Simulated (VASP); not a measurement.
Computed with PBEsol GGA, VASP's PBE PAW potentials (set 64) (plane waves; VASP).

The input files of a VASP run:

### POSCAR
```
AlN
4.3775310
  0.0000000000   0.5000000462   0.5000000462
  0.5000000462   0.0000000000   0.5000000462
  0.5000000462   0.5000000462   0.0000000000
Al N
1 1
Cart
  0.0000000000   0.0000000000   0.0000000000
  0.2500000231   0.2500000231   0.2500000231
```

### INCAR
```
# general
SYSTEM =AlN
PREC   =Accurate
ENCUT  =520
LREAL  =.FALSE.
LASPH  =.TRUE.
NBANDS =24

# electronic loop
EDIFF  =1E-7
NELM   =100
ALGO   =Normal

# smearing
ISMEAR =0
SIGMA  =0.01

# functional
GGA    =PS

# output
LWAVE  =.FALSE.
LCHARG =.FALSE.
NEDOS  =1001

# other
LOPTICS=.TRUE.
CSHIFT =0.1
```

**KPOINTS**
```
Automatic mesh
0
Gamma
13 13 13
0 0 0
```

POTCAR, in this order: Al N (PBE.64 set). Program: vasp_std.

What VASP printed:

**OUTCAR**
```
 ion  position               nearest neighbor table
   1  0.000  0.000  0.000-   2 1.90   2 1.90   2 1.90   2 1.90
   2  0.250  0.250  0.250-   1 1.90   1 1.90   1 1.90   1 1.90
  LATTYP: Found a face centered cubic cell.
 ALAT       =     4.3775314042
 Subroutine PRICEL returns:
 Original cell was already a primitive cell.
 Subroutine GETGRP returns: Found 24 space group operations
The static configuration has the point symmetry T_d .
The dynamic configuration has the point symmetry T_d .
 Subroutine INISYM returns: Found 24 space group operations
 Subroutine IBZKPT returns following result:
 Found     84 irreducible k-points:

 Following reciprocal coordinates:
            Coordinates               Weight
  0.000000  0.000000  0.000000      1.000000
  0.076923  0.000000  0.000000      8.000000
  0.153846  0.000000  0.000000      8.000000
  0.230769  0.000000  0.000000      8.000000
  0.307692  0.000000  0.000000      8.000000
  0.384615  0.000000  0.000000      8.000000
  0.461538  0.000000  0.000000      8.000000
  0.076923  0.076923  0.000000      6.000000
  0.153846  0.076923  0.000000     24.000000
  0.230769  0.076923  0.000000     24.000000
  0.307692  0.076923  0.000000     24.000000
  0.384615  0.076923  0.000000     24.000000
  0.461538  0.076923  0.000000     24.000000
 -0.461538  0.076923  0.000000     24.000000
 -0.384615  0.076923  0.000000     24.000000
 -0.307692  0.076923  0.000000     24.000000
 -0.230769  0.076923  0.000000     24.000000
 -0.153846  0.076923  0.000000     24.000000
 -0.076923  0.076923  0.000000     12.000000
  0.153846  0.153846  0.000000      6.000000
  0.230769  0.153846  0.000000     24.000000
  0.307692  0.153846  0.000000     24.000000
  0.384615  0.153846  0.000000     24.000000
  0.461538  0.153846  0.000000     24.000000
 -0.461538  0.153846  0.000000     24.000000
 -0.384615  0.153846  0.000000     24.000000
 -0.307692  0.153846  0.000000     24.000000
 -0.230769  0.153846  0.000000     24.000000
 -0.153846  0.153846  0.000000     12.000000
  0.230769  0.230769  0.000000      6.000000
  0.307692  0.230769  0.000000     24.000000
  0.384615  0.230769  0.000000     24.000000
  0.461538  0.230769  0.000000     24.000000
 -0.461538  0.230769  0.000000     24.000000
 -0.384615  0.230769  0.000000     24.000000
 -0.307692  0.230769  0.000000     24.000000
 -0.230769  0.230769  0.000000     12.000000
  0.307692  0.307692  0.000000      6.000000
  0.384615  0.307692  0.000000     24.000000
  0.461538  0.307692  0.000000     24.000000
   k-points           NKPTS =     84   k-points in BZ     NKDIM =     84   number of bands    NBANDS=     24
   number of dos      NEDOS =   1001   number of ions     NIONS =      2
   total plane-waves  NPLWV =  13824
   dimension x,y,z NGX =    24 NGY =   24 NGZ =   24
   dimension x,y,z NGXF=    48 NGYF=   48 NGZF=   48
   ions per type =               1   1
   PREC   = accura    normal or accurate (medium, high low for compatibility)
   ISTART =      0    job   : 0-new  1-cont  2-samecut
   ICHARG =      2    charge: 1-file 2-atom 10-const
   ISPIN  =      1    spin polarized calculation?
   LNONCOLLINEAR =      F non collinear calculations
   LSORBIT =      F    spin-orbit coupling
   INIWAV =      1    electr: 0-lowe 1-rand  2-diag
   ENCUT  =  520.0 eV  38.22 Ry    6.18 a.u.   5.76  5.76  5.76*2*pi/ulx,y,z
   NELM   =    100;   NELMIN=  2; NELMDL= -5     # of ELM steps
   EDIFF  = 0.1E-06   stopping-criterion for ELM
   LREAL  =      F    real-space projection
   NLSPLINE    = F    spline interpolate recip. space projectors
   LMAXMIX     =    2 max onsite mixed and CHGCAR
...
```

**OSZICAR**
```
       N       E                     dE             d eps       ncg     rms          rms(c)
DAV:   1     0.156220528080E+02    0.15622E+02   -0.32207E+03  4064   0.279E+02
DAV:   2    -0.171084374593E+02   -0.32730E+02   -0.31633E+02  5376   0.924E+01
DAV:   3    -0.178284859507E+02   -0.72005E+00   -0.71820E+00  5184   0.114E+01
DAV:   4    -0.178310974185E+02   -0.26115E-02   -0.26113E-02  5032   0.750E-01
DAV:   5    -0.178311150612E+02   -0.17643E-04   -0.17643E-04  5328   0.544E-02    0.826E+00
DAV:   6    -0.156494041381E+02    0.21817E+01   -0.80781E+00  5048   0.745E+00    0.270E+00
DAV:   7    -0.156306943657E+02    0.18710E-01   -0.16271E-01  5304   0.175E+00    0.207E+00
DAV:   8    -0.156132987981E+02    0.17396E-01   -0.25065E-02  5336   0.761E-01    0.715E-01
DAV:   9    -0.156113902445E+02    0.19086E-02   -0.32841E-03  5032   0.214E-01    0.254E-01
DAV:  10    -0.156113800969E+02    0.10148E-04   -0.24253E-04  5208   0.661E-02    0.327E-02
DAV:  11    -0.156113834132E+02   -0.33163E-05   -0.72779E-06  5504   0.934E-03    0.147E-02
DAV:  12    -0.156113832604E+02    0.15276E-06   -0.27171E-07  5224   0.313E-03    0.330E-03
DAV:  13    -0.156113832090E+02    0.51461E-07   -0.60042E-08  3584   0.929E-04
   1 F= -.15611383E+02 E0= -.15611383E+02  d E =-.610061E-38
 imaginary and real dielectric function
```

File OUTCAR:
```
------------------------ aborting loop because EDIFF is reached ----------------------------------------
  FORCE on cell =-STRESS in cart. coord.  units (eV):
  Direction    XX          YY          ZZ          XY          YZ          ZX
  --------------------------------------------------------------------------------------
  Total       -0.0001293     -0.0001293     -0.0001293     -0.0000000      0.0000000     -0.0000000
  in kB       -0.0098819     -0.0098819     -0.0098819     -0.0000000      0.0000000     -0.0000000
  external PRESSURE =      -0.0098819 kB  Pullay stress =       0.0000000 kB
  volume of cell :       20.97
      direct lattice vectors                 reciprocal lattice vectors
     0.000000000  2.188765702  2.188765702    -0.228439252  0.228439252  0.228439252
     2.188765702  0.000000000  2.188765702     0.228439252 -0.228439252  0.228439252
     2.188765702  2.188765702  0.000000000     0.228439252  0.228439252 -0.228439252
  FREE ENERGIE OF THE ION-ELECTRON SYSTEM (eV)
  ---------------------------------------------------
  free  energy   TOTEN  =       -15.6113832090 eV

  energy  without entropy=      -15.6113832090  energy(sigma->0) =      -15.61138321

 plasma frequency squared (from intraband transitions) (eV^2)
  --------------------------------------------------------------------------------------
       0.000       0.000       0.000
       0.000       0.000       0.000
       0.000       0.000       0.000

 plasma frequency squared (from interband transitions, int dw w eps(2)(w)) (eV^2)
  --------------------------------------------------------------------------------------
     442.970       0.000      -0.000       0.000       0.000       0.000
      -0.000      -0.000     442.970       0.000      -0.000      -0.000
       0.000      -0.000      -0.000       0.000     442.970       0.000
```
(Selected blocks of OUTCAR.)

File OUTCAR:
```
 val. band max:        5.8163846294   @ k =   0.0000   0.0000   0.0000

 cond. band min:       9.0890431018   @ k =   0.4615   0.4615   0.0000


 Fermi energy:         5.9036876513

 k-point     1 :       0.0000    0.0000    0.0000
  band No.  band energies     occupation
      1      -9.1036      2.00000
      2       5.8164      2.00000
      3       5.8164      2.00000
      4       5.8164      2.00000
      5       9.8917      0.00000
      6      18.2212      0.00000
      7      18.2212      0.00000
      8      18.2212      0.00000
      9      23.3518      0.00000
     10      23.3518      0.00000
     11      24.6915      0.00000
     12      24.6915      0.00000
     13      24.6915      0.00000
     14      26.6546      0.00000
     15      31.6364      0.00000
     16      40.1418      0.00000
     17      40.1418      0.00000
     18      40.1418      0.00000
     19      50.3963      0.00000
     20      50.3963      0.00000
     21      50.3963      0.00000
     22      52.2097      0.00000
     23      52.2097      0.00000
     24      55.6559      0.00000

 k-point     2 :       0.0769    0.0000    0.0000
  band No.  band energies     occupation
      1      -9.0164      2.00000
      2       5.2995      2.00000
      3       5.7851      2.00000
      4       5.7851      2.00000
      5      10.3180      0.00000
      6      17.9795      0.00000
      7      18.3099      0.00000
      8      18.3099      0.00000
      9      22.4004      0.00000
     10      22.4004      0.00000
     11      24.1350      0.00000
     12      25.9775      0.00000
     13      25.9775      0.00000
     14      27.5013      0.00000
     15      32.2171      0.00000
     16      39.7688      0.00000
     17      40.0489      0.00000
     18      40.0489      0.00000
     19      48.9513      0.00000
     20      48.9513      0.00000
     21      50.6004      0.00000
     22      51.6461      0.00000
     23      51.6461      0.00000
     24      55.7769      0.00000
...
```

The compound is AlN in the zinc blende structure, a metastable form; wurtzite is the usual one. It was relaxed first.
